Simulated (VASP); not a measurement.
Level of theory: PBE GGA, VASP's PBE PAW potentials (set 64) (plane waves; VASP).

A VASP calculation is set up with these files.

### INCAR
```
ALGO  =  Normal
DIPOL  =  0.5 0.5 0.5
EDIFF  =  1E-6
ENCUT  =  400
GGA  =  PE
IDIPOL  =  3
ISMEAR  =  1
LASPH  =  .TRUE.
LCHARG  =  .FALSE.
LDIPOL  =  .TRUE.
LMAXMIX  =  4
LORBIT  =  11
LREAL  =  .FALSE.
LVHAR  =  .TRUE.
LWAVE  =  .FALSE.
NELM  =  100
NELMIN  =  4
PREC  =  Normal
SIGMA  =  0.1
SYSTEM  =  CuZn(110) slab
```

**KPOINTS**
```
kpoints
0
G
9 7 1
```

File POSCAR:
```
CuZn(110) slab
2.9647910
  0.9999999508   0.0000000000   0.0000000000
  0.0000000000   1.4142134897   0.0000000000
  0.0000000000   0.0000000000  10.0344927260
Zn Cu
7 7
Cartesian
  0.4999999754   1.4142134897   2.8680020211
  0.4999999754   0.7071067448   3.6133297355
  0.4999999754   0.0000000000   4.3100486372
  0.4999999754   0.7071067448   5.0172463630
  0.4999999754   0.0000000000   5.7244440888
  0.4999999754   0.7071067448   6.4211629905
  0.4999999754   0.0000000000   7.1664907049
  0.0000000000   0.7071067448   2.9212158180
  0.0000000000   0.0000000000   3.6040230887
  0.0000000000   0.7071067448   4.3150036527
  0.0000000000   0.0000000000   5.0172463630
  0.0000000000   0.7071067448   5.7194890734
  0.0000000000   0.0000000000   6.4304696373
  0.0000000000   0.7071067448   7.1132769080
```

POTCAR, in this order: Zn Cu (PBE.64 set). Program: vasp_std. Read from the step before: WAVECAR.

The run wrote:

**OUTCAR**
```
 ion  position               nearest neighbor table
   1  0.500  0.000  0.286-   8 2.57   8 2.57   8 2.57   8 2.57   9 2.64   9 2.64   2 3.05   2 3.05
  LATTYP: Found a simple orthorhombic cell.
 ALAT       =     2.9647908540
 B/A-ratio  =     1.4142135593
 C/A-ratio  =    10.0344932202
 Subroutine PRICEL returns:
 Original cell was already a primitive cell.
 Subroutine GETGRP returns: Found  8 space group operations
The static configuration has the point symmetry D_2h.
The dynamic configuration has the point symmetry D_2h.
 Subroutine INISYM returns: Found  8 space group operations
 Subroutine IBZKPT returns following result:
 Found     20 irreducible k-points:

 Following reciprocal coordinates:
            Coordinates               Weight
  0.000000  0.000000  0.000000      1.000000
  0.111111  0.000000  0.000000      2.000000
  0.222222  0.000000  0.000000      2.000000
  0.333333  0.000000  0.000000      2.000000
  0.444444  0.000000  0.000000      2.000000
  0.000000  0.142857  0.000000      2.000000
  0.111111  0.142857  0.000000      4.000000
  0.222222  0.142857  0.000000      4.000000
  0.333333  0.142857  0.000000      4.000000
  0.444444  0.142857  0.000000      4.000000
  0.000000  0.285714  0.000000      2.000000
  0.111111  0.285714  0.000000      4.000000
  0.222222  0.285714  0.000000      4.000000
  0.333333  0.285714  0.000000      4.000000
  0.444444  0.285714  0.000000      4.000000
  0.000000  0.428571  0.000000      2.000000
  0.111111  0.428571  0.000000      4.000000
  0.222222  0.428571  0.000000      4.000000
  0.333333  0.428571  0.000000      4.000000
  0.444444  0.428571  0.000000      4.000000
   k-points           NKPTS =     20   k-points in BZ     NKDIM =     20   number of bands    NBANDS=     96
   number of dos      NEDOS =    301   number of ions     NIONS =     14
   total plane-waves  NPLWV =  57600
   dimension x,y,z NGX =    16 NGY =   24 NGZ =  150
   dimension x,y,z NGXF=    32 NGYF=   48 NGZF=  300
   ions per type =               7   7
   PREC   = normal    normal or accurate (medium, high low for compatibility)
   ISTART =      1    job   : 0-new  1-cont  2-samecut
   ICHARG =      0    charge: 1-file 2-atom 10-const
   ISPIN  =      1    spin polarized calculation?
   LNONCOLLINEAR =      F non collinear calculations
   LSORBIT =      F    spin-orbit coupling
   INIWAV =      1    electr: 0-lowe 1-rand  2-diag
   ENCUT  =  400.0 eV  29.40 Ry    5.42 a.u.   4.83  6.84 48.51*2*pi/ulx,y,z
   NELM   =    100;   NELMIN=  4; NELMDL=  0     # of ELM steps
   EDIFF  = 0.1E-05   stopping-criterion for ELM
   LREAL  =      F    real-space projection
   NLSPLINE    = F    spline interpolate recip. space projectors
   LMAXMIX     =    4 max onsite mixed and CHGCAR
   VOSKOWN=      0    Vosko Wilk Nusair interpolation
   EDIFFG = 0.1E-04   stopping-criterion for IOM
   NSW    =      0    number of steps for IOM
   NBLOCK =      1;   KBLOCK =      1    inner block; outer block
   IBRION =     -1    ionic relax: 0-MD 1-quasi-New 2-CG
   NFREE  =      0    steps in history (QN), initial steepest desc. (CG)
   ISIF   =      2    stress and relaxation
   ISYM   =      2    0-nonsym 1-usesym 2-fastsym
   TEIN   =    0.0    initial temperature
   TEBEG  =    0.0;   TEEND  =   0.0 temperature during run
   SMASS  =  -3.00    Nose mass-parameter (am)
   PSTRESS=    0.0 pullay stress
   NELECT =     161.0000    total number of electrons
   EFERMI =   0.00;   METHOD = LEGACY
   ISMEAR =     1;   SIGMA  =   0.10  broadening in eV -4-tet -1-fermi 0-gaus
   IALGO  =     38    algorithm
   LDIAG  =      T    sub-space diagonalisation (order eigenvalues)
   IMIX   =      4    mixing-type and parameters
     AMIX     =   0.40;   BMIX     =  1.00
...
```

OSZICAR:
```
       N       E                     dE             d eps       ncg     rms          rms(c)
DAV:   1    -0.333655368762E+02   -0.33366E+02   -0.12376E-04  4472   0.315E-01    0.335E-02
DAV:   2    -0.333656807307E+02   -0.14385E-03   -0.68947E-04  4504   0.984E-01    0.681E-02
DAV:   3    -0.333654891820E+02    0.19155E-03   -0.34762E-04  4224   0.706E-01    0.807E-03
DAV:   4    -0.333654886959E+02    0.48617E-06   -0.11154E-05  4232   0.704E-02    0.284E-03
DAV:   5    -0.333654889696E+02   -0.27377E-06   -0.40887E-06  3280   0.249E-02
   1 F= -.33365489E+02 E0= -.33364703E+02  d E =-.235687E-02
```

### OUTCAR
```
------------------------ aborting loop because EDIFF is reached ----------------------------------------
  FORCE on cell =-STRESS in cart. coord.  units (eV):
  Direction    XX          YY          ZZ          XY          YZ          ZX
  --------------------------------------------------------------------------------------
  Total       -2.5673739     -3.5186727     -0.9044997      0.0000000      0.0000000      0.0000000
  in kB      -11.1226196    -15.2439258     -3.9185588      0.0000000      0.0000000      0.0000000
  external PRESSURE =     -10.0950347 kB  Pullay stress =       0.0000000 kB
  volume of cell :      369.82
      direct lattice vectors                 reciprocal lattice vectors
     2.964790854  0.000000000  0.000000000     0.337291920  0.000000000  0.000000000
     0.000000000  4.192847426  0.000000000     0.000000000  0.238501404  0.000000000
     0.000000000  0.000000000 29.750173724     0.000000000  0.000000000  0.033613249
 POSITION                                       TOTAL-FORCE (eV/Angst)
 -----------------------------------------------------------------------------------
      1.48240      0.00000      8.50303        -0.000000      0.000000     -0.000450
      1.48240      2.09642     10.71277        -0.000000      0.000000      0.021233
      1.48240      0.00000     12.77839        -0.000000      0.000000      0.000388
      1.48240      2.09642     14.87509        -0.000000      0.000000     -0.000000
      1.48240      0.00000     16.97178        -0.000000      0.000000     -0.000388
      1.48240      2.09642     19.03741        -0.000000      0.000000     -0.021233
      1.48240      0.00000     21.24715        -0.000000      0.000000      0.000450
      0.00000      2.09642      8.66079         0.000000      0.000000     -0.004235
      0.00000      0.00000     10.68518        -0.000000      0.000000     -0.011256
      0.00000      2.09642     12.79308        -0.000000     -0.000000     -0.005315
      0.00000      0.00000     14.87509        -0.000000      0.000000     -0.000000
      0.00000      2.09642     16.95709        -0.000000      0.000000      0.005315
      0.00000      0.00000     19.06500        -0.000000     -0.000000      0.011256
      0.00000      2.09642     21.08938        -0.000000      0.000000      0.004235
 -----------------------------------------------------------------------------------
    total drift:                                0.000000      0.000000     -0.000000
  FREE ENERGIE OF THE ION-ELECTRON SYSTEM (eV)
  ---------------------------------------------------
  free  energy   TOTEN  =       -33.3654889696 eV

  energy  without entropy=      -33.3631320999  energy(sigma->0) =      -33.36470335

 total charge

# of ion       s       p       d       tot
------------------------------------------
    1        0.607   0.382   9.727  10.716
    2        0.588   0.504   9.734  10.826
    3        0.578   0.508   9.734  10.820
    4        0.579   0.508   9.735  10.822
    5        0.578   0.508   9.734  10.820
    6        0.588   0.504   9.734  10.826
    7        0.607   0.382   9.727  10.716
    8        0.428   0.295   9.179   9.901
    9        0.424   0.350   9.181   9.956
   10        0.423   0.371   9.180   9.973
   11        0.422   0.369   9.177   9.968
   12        0.423   0.371   9.180   9.973
   13        0.424   0.350   9.181   9.956
   14        0.428   0.295   9.179   9.901
--------------------------------------------------
tot          7.097   5.698 132.380 145.175
```
(Selected blocks of OUTCAR.)

OUTCAR:
```
 val. band max:        0.3371637650   @ k =   0.4444   0.2857   0.0000

 cond. band min:       0.3515014815   @ k =   0.4444   0.2857   0.0000


 Fermi energy:         0.3444865724

 k-point     1 :       0.0000    0.0000    0.0000
  band No.  band energies     occupation
      1      -9.7092      2.00000
      2      -9.1839      2.00000
      3      -8.4144      2.00000
      4      -7.6881      2.00000
      5      -7.6305      2.00000
      6      -7.4436      2.00000
      7      -7.4319      2.00000
      8      -7.4125      2.00000
      9      -7.3763      2.00000
     10      -7.3644      2.00000
     11      -7.3114      2.00000
     12      -7.3032      2.00000
     13      -7.2883      2.00000
     14      -7.2580      2.00000
     15      -7.1224      2.00000
     16      -7.0376      2.00000
     17      -7.0280      2.00000
     18      -6.9805      2.00000
     19      -6.9804      2.00000
     20      -6.9749      2.00000
     21      -6.9459      2.00000
     22      -6.9254      2.00000
     23      -6.8990      2.00000
     24      -6.8738      2.00000
     25      -6.8505      2.00000
     26      -6.8332      2.00000
     27      -6.8155      2.00000
     28      -6.8078      2.00000
     29      -6.8037      2.00000
     30      -6.7668      2.00000
     31      -6.7055      2.00000
     32      -6.6922      2.00000
     33      -6.5825      2.00000
     34      -6.5825      2.00000
     35      -6.5349      2.00000
     36      -6.5215      2.00000
     37      -6.5001      2.00000
     38      -6.4999      2.00000
     39      -6.4961      2.00000
     40      -5.6780      2.00000
     41      -4.6405      2.00000
     42      -4.2880      2.00000
     43      -3.2933      2.00000
     44      -3.2758      2.00000
     45      -3.2035      2.00000
     46      -3.1929      2.00000
     47      -3.1737      2.00000
     48      -3.1191      2.00000
     49      -3.0758      2.00000
     50      -3.0102      2.00000
     51      -2.9190      2.00000
...
```

The cell is a thin slab with vacuum, built from CuZn (CsCl type): (110) face.
